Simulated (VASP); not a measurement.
A run of VASP 6.6.1 is set up as follows.

File INCAR:

```
SYSTEM = Na3Ca5H3Se5
PREC = Accurate
ENCUT = 520
EDIFF = 1E-7
ISMEAR = 1
SIGMA = 0.15
LREAL = Auto
LASPH = .True.
NELM = 100
ALGO = Fast
ISIF = 2
LWAVE = .False.
LCHARG = .False.
GGA = PE
NBANDS = 66
```

The input KPOINTS:

```
Automatic mesh
0
Gamma
  4 4 1
  0 0 0
```

POSCAR

```
Na3Ca5H3Se5
1.0
   -3.7006140000     -0.0116070000      0.0127600000
   -1.8402550000      3.3778100000      0.0358020000
    0.0926430000     -0.2466630000    -28.3387100000
Na H Ca Se
3 3 5 5
Direct
    0.1926626563      0.7098629748      0.9757889082
    0.7264146916      0.4131897462      0.8979294072
    0.5543595419      0.0468417829      0.8064776293
    0.4622739718      0.1253914658      0.9442678189
    0.2647161474      0.6157316177      0.8451849502
    0.7215907616      0.4737037126      0.8035523508
    0.2330711780      0.7913458820      0.6442546169
    0.8781426862      0.4120318411      0.4910654248
    0.5885710970      0.0271866237      0.3350470259
    0.2518399299      0.6990495833      0.1958362907
    0.8343996186      0.3866171720      0.0600271363
    0.9698470838      0.3176030237      0.7212336437
    0.5157632185      0.1287290212      0.5552908687
    0.2355125029      0.7425521723      0.4234018060
    0.8567758919      0.3823845913      0.2635818848
    0.6087027986      0.0172856709      0.1226227626
```

Potentials or basis: VASP PAW PBE potentials, release 64 (Na_pv, H, Ca_sv, Se).

Launch:

```sh
$ cat potpaw_PBE.64/Na_pv/POTCAR potpaw_PBE.64/H/POTCAR potpaw_PBE.64/Ca_sv/POTCAR potpaw_PBE.64/Se/POTCAR > POTCAR
$ mpirun -np 1 vasp_std > vasp.out
```

Question: Estimate the pressure.

Answer: 2.2 GPa.

Question: Estimate the largest force.

Answer: 1.627 eV/Å.

Question: What does it give for the band gap on the k mesh?

Answer: None (metal or under the smearing width).

Forces in eV/Å, atoms in the order of the input:
```
Na   0.201  0.426  0.475
Na  -0.564 -0.095  0.587
Na   0.311 -0.029  0.609
H    0.090 -0.301  0.282
H    0.245  0.338 -0.208
H   -0.239 -0.240 -0.132
Ca   0.042 -0.425  0.248
Ca  -0.083  0.299  0.243
Ca   0.178  0.051 -1.007
Ca   0.280  0.121  0.558
Ca  -0.587 -0.130 -0.706
Se  -0.007  0.479  0.887
Se  -0.114 -0.405 -1.414
Se   0.173  0.062  1.617
Se  -0.590 -0.236 -0.642
Se   0.665  0.085 -1.398
```

Caveat: the k mesh is coarse (spacing up to 0.48 Å⁻¹), so the values aren't converged.

The PBE single point behind this (16 atoms in its input) took 13 min on one MPI rank of Intel Xeon Platinum 8488C (Sapphire Rapids). The host was shared, so the time is rough.
